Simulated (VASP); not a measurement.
Calculation: HSE06 screened hybrid, VASP's PBE PAW potentials (set 64) (plane waves; VASP).

VASP ran on this input.

**KPOINTS**
```
Automatic
0
G
1 1 1
0 0 0
```

### POSCAR
```
Zn36HO36
1
    4.9323206951    -8.5430314022     0.0000000000
    4.9323206951     8.5430314022     0.0000000000
    0.0000000000     0.0000000000    10.5847754187
Zn O H
36 36 1
Direct
  0.2240153812   0.1105905669   0.2475747236
  0.1138497347   0.2235306533   0.0012682879
  0.2267500704   0.0953678850   0.7597393646
  0.1090434348   0.2211620802   0.4825277791
  0.2238439891   0.4466034647   0.2475929996
  0.1100887977   0.5581311547   0.0029884038
  0.2260240436   0.4657731244   0.7607596467
  0.1117514049   0.5561795547   0.4980655829
  0.2237850292   0.7786439678   0.2508076538
  0.1104475819   0.8860036045   0.0025725562
  0.2237615060   0.7788473054   0.7494664723
  0.1116612138   0.8890693990   0.4981223826
  0.5558777654   0.1106451644   0.2497565479
  0.4478507201   0.2236482122   0.0013606954
  0.5543996337   0.1123162191   0.7493227747
  0.4455362845   0.2213551924   0.4979430104
  0.5560918897   0.4447364201   0.2508174527
  0.4477776105   0.5575458472   0.0015918656
  0.5579290000   0.4457756238   0.7512530656
  0.4453947746   0.5574583707   0.4978977111
  0.5557496310   0.7786368208   0.2499316480
  0.4455956586   0.8894949317   0.9990515900
  0.5543986160   0.7753727957   0.7492739864
  0.4451860880   0.8892897329   0.4997870578
  0.8888477509   0.1111247908   0.2482440388
  0.7782842646   0.2248511242   0.0026019434
  0.8517389701   0.0927226892   0.7612073370
  0.7780528553   0.2235178910   0.4977239682
  0.8889052136   0.4452272425   0.2507013565
  0.7779145880   0.5557636704   0.0008338672
  0.8884831105   0.4464504909   0.7508666309
  0.7778180219   0.5557593478   0.4995720514
  0.8890523327   0.7772604986   0.2505951507
  0.7782226922   0.8869002192   0.0025714501
  0.8887820035   0.7759876350   0.7508238151
  0.7781127793   0.8880263815   0.4976976030
  0.2235376210   0.1105755079   0.4369813983
  0.1118810037   0.2225462278   0.1907026872
  0.2231296439   0.1101351124   0.9438968658
  0.1635734954   0.2490347180   0.6762272937
  0.2233089120   0.4463346720   0.4370230537
  0.1109894589   0.5565521316   0.1911708016
  0.2229002331   0.4465397349   0.9445565499
  0.1092074412   0.5574181335   0.6880307472
  0.2235534159   0.7785522758   0.4398672534
  0.1111025822   0.8879834720   0.1908472968
  0.2233031977   0.7783703600   0.9387794480
  0.1094565756   0.8860591897   0.6880576898
  0.5564202059   0.1110118149   0.4391354376
  0.4463231024   0.2230056430   0.1900775759
  0.5577692103   0.1121649161   0.9386152948
  0.4441630189   0.2226652105   0.6888673304
  0.5553355911   0.4443620155   0.4402844469
  0.4461946525   0.5567089960   0.1902600184
  0.5559299649   0.4447738154   0.9397930347
  0.4431353160   0.5541268629   0.6888661056
  0.5563992685   0.7787133771   0.4393334017
  0.4451220499   0.8893163769   0.1886614833
  0.5576492756   0.7788318880   0.9385529310
  0.4463798321   0.8898360505   0.6895892149
  0.8875908187   0.1104942170   0.4391139338
  0.7786001053   0.2229086407   0.1906989932
  0.8911427160   0.1123020719   0.9410254717
  0.7795756964   0.2241787967   0.6881790707
  0.8893567482   0.4451215621   0.4397942751
  0.7779176927   0.5557073742   0.1900422269
  0.8894968377   0.4450673201   0.9397804122
  0.7773893882   0.5556778902   0.6890437942
  0.8894267717   0.7778164517   0.4396926379
  0.7784662084   0.8891261763   0.1906716449
  0.8896652102   0.7780706151   0.9397486917
  0.7795541688   0.8890455419   0.6882050346
  0.2752571270   0.3066457674   0.6523539814
```

INCAR:
```
SYSTEM = Zn36HO36
PREC = Normal; ENCUT = 400; LREAL = Auto
LASPH = .TRUE.; ISYM = 0; NELECT = 647.0
EDIFF = 1E-5; NELM = 50; NELMIN = 4
ALGO = Normal; LMAXMIX = 4
ISMEAR = 0; SIGMA = 0.05
GGA = PE; LHFCALC = .TRUE.; AEXX = 0.25
HFSCREEN = 0.2; PRECFOCK = Fast
ISPIN = 2; MAGMOM = 73*0.0137; NUPDOWN = 1
ISIF = 0
LWAVE = .FALSE.; LCHARG = .FALSE.; LORBIT = 10
```

POTCAR, in this order: Zn O H (PBE.64 set). Program: vasp_gam. Read from the step before: WAVECAR.

Output of the run:

OSZICAR:
```
       N       E                     dE             d eps       ncg     rms          rms(c)
DAV:   1    -0.414553868876E+03   -0.41455E+03   -0.23329E+01  1899   0.431E+01    0.103E+01
DAV:   2    -0.414400102558E+03    0.15377E+00   -0.11754E+01  1890   0.145E+01    0.349E+00
DAV:   3    -0.414457644417E+03   -0.57542E-01   -0.98970E-01  2034   0.432E+00    0.198E+00
DAV:   4    -0.414463345327E+03   -0.57009E-02   -0.16302E-01  1761   0.100E+00    0.113E+00
DAV:   5    -0.414458259668E+03    0.50857E-02   -0.68791E-03  2022   0.459E-01    0.669E-01
DAV:   6    -0.414456244067E+03    0.20156E-02   -0.32516E-03  1968   0.220E-01    0.405E-01
DAV:   7    -0.414455745945E+03    0.49812E-03   -0.18564E-03  1779   0.146E-01    0.240E-01
DAV:   8    -0.414455554785E+03    0.19116E-03   -0.44524E-04  1977   0.123E-01    0.141E-01
DAV:   9    -0.414455527946E+03    0.26838E-04   -0.46278E-04  1770   0.706E-02    0.855E-02
DAV:  10    -0.414455517468E+03    0.10478E-04   -0.11644E-04  1752   0.666E-02    0.508E-02
DAV:  11    -0.414455517915E+03   -0.44628E-06   -0.80747E-05  1644   0.345E-02
   1 F= -.41445552E+03 E0= -.41445552E+03  d E =-.797074E-08  mag=     1.0000
```

**OUTCAR**
```
------------------------ aborting loop because EDIFF is reached ----------------------------------------
  volume of cell :      892.02
      direct lattice vectors                 reciprocal lattice vectors
     4.932320695 -8.543031402  0.000000000     0.101372159 -0.058527234  0.000000000
     4.932320695  8.543031402  0.000000000     0.101372159  0.058527234  0.000000000
     0.000000000  0.000000000 10.584775419     0.000000000  0.000000000  0.094475316
  FREE ENERGIE OF THE ION-ELECTRON SYSTEM (eV)
  ---------------------------------------------------
  free  energy   TOTEN  =      -414.4555179146 eV

  energy  without entropy=     -414.4555179066  energy(sigma->0) =     -414.45551791

  exchange ACFDT corr.  =         0.00000000  see jH, gK, PRB 81, 115126

 total charge

# of ion       s       p       d       tot
------------------------------------------
    1        0.406   0.450   9.917  10.773
    2        0.401   0.443   9.920  10.764
    3        0.417   0.453   9.921  10.792
    4        0.412   0.449   9.920  10.780
    5        0.406   0.450   9.917  10.773
    6        0.406   0.449   9.920  10.775
    7        0.418   0.453   9.921  10.793
    8        0.403   0.445   9.918  10.766
    9        0.406   0.449   9.916  10.770
   10        0.406   0.449   9.920  10.774
   11        0.406   0.449   9.921  10.776
   12        0.403   0.445   9.918  10.766
   13        0.405   0.448   9.916  10.769
   14        0.404   0.445   9.918  10.768
   15        0.406   0.446   9.918  10.770
   16        0.405   0.445   9.916  10.766
   17        0.405   0.446   9.915  10.767
   18        0.404   0.446   9.919  10.768
   19        0.404   0.446   9.920  10.770
   20        0.405   0.445   9.916  10.766
   21        0.405   0.447   9.916  10.769
   22        0.402   0.442   9.917  10.761
   23        0.405   0.445   9.918  10.768
   24        0.405   0.447   9.918  10.769
   25        0.406   0.449   9.917  10.771
   26        0.405   0.445   9.918  10.768
   27        0.448   0.443   9.906  10.796
   28        0.404   0.447   9.919  10.770
   29        0.406   0.449   9.916  10.771
   30        0.404   0.445   9.918  10.767
   31        0.403   0.446   9.922  10.770
   32        0.404   0.446   9.917  10.767
   33        0.405   0.448   9.916  10.770
   34        0.405   0.445   9.918  10.767
   35        0.403   0.446   9.922  10.770
   36        0.404   0.447   9.920  10.770
   37        1.572   3.491   0.000   5.063
   38        1.572   3.484   0.000   5.057
   39        1.571   3.494   0.000   5.065
   40        1.588   3.568   0.000   5.156
   41        1.572   3.492   0.000   5.063
   42        1.572   3.489   0.000   5.061
   43        1.571   3.494   0.000   5.065
   44        1.571   3.499   0.000   5.070
   45        1.572   3.490   0.000   5.061
   46        1.572   3.489   0.000   5.061
   47        1.571   3.489   0.000   5.060
   48        1.571   3.498   0.000   5.069
   49        1.572   3.490   0.000   5.062
   50        1.572   3.488   0.000   5.060
   51        1.572   3.487   0.000   5.058
   52        1.572   3.488   0.000   5.061
   53        1.572   3.486   0.000   5.058
   54        1.572   3.488   0.000   5.060
   55        1.571   3.490   0.000   5.062
   56        1.573   3.487   0.000   5.060
   57        1.572   3.491   0.000   5.062
   58        1.572   3.484   0.000   5.057
   59        1.571   3.486   0.000   5.058
   60        1.571   3.487   0.000   5.059
   61        1.571   3.494   0.000   5.066
   62        1.572   3.489   0.000   5.061
   63        1.572   3.488   0.000   5.060
   64        1.572   3.492   0.000   5.064
   65        1.572   3.490   0.000   5.062
   66        1.572   3.486   0.000   5.059
   67        1.571   3.490   0.000   5.061
   68        1.570   3.496   0.000   5.066
   69        1.572   3.490   0.000   5.062
   70        1.572   3.489   0.000   5.061
   71        1.571   3.489   0.000   5.061
   72        1.572   3.492   0.000   5.064
   73        0.604   0.120   0.000   0.724
--------------------------------------------------
tot         71.840 141.921 357.046 570.807

 magnetization (x)

# of ion       s       p       d       tot
------------------------------------------
    1       -0.003  -0.001   0.010   0.006
    2       -0.001  -0.001   0.004   0.002
    3       -0.001  -0.000   0.002   0.001
    4       -0.002  -0.000   0.006   0.004
    5       -0.003  -0.001   0.010   0.006
    6       -0.001  -0.001   0.005   0.002
    7       -0.001  -0.000   0.001   0.001
    8       -0.002  -0.001   0.007   0.005
    9       -0.003  -0.002   0.010   0.006
   10       -0.001  -0.001   0.005   0.002
   11       -0.001  -0.001   0.002   0.001
   12       -0.002  -0.001   0.007   0.005
...
```
(Selected blocks of OUTCAR.)

The cell is charged, with a uniform compensating background. The supercell is sampled at Γ alone, which is coarse: total energies, pressure and levels can be off, energies of defects by several tenths of an eV.

The cell is a supercell with a defect, built from ZnO (wurtzite): H_i, charge +2. The hydrogen is bound to an oxygen as H⁺, which accounts for one positive charge. The other is a hole in the valence band, spread over the oxygens of the whole cell, so this is not a true +2 state of the defect. The cell's shape comes from a PBE relaxation.
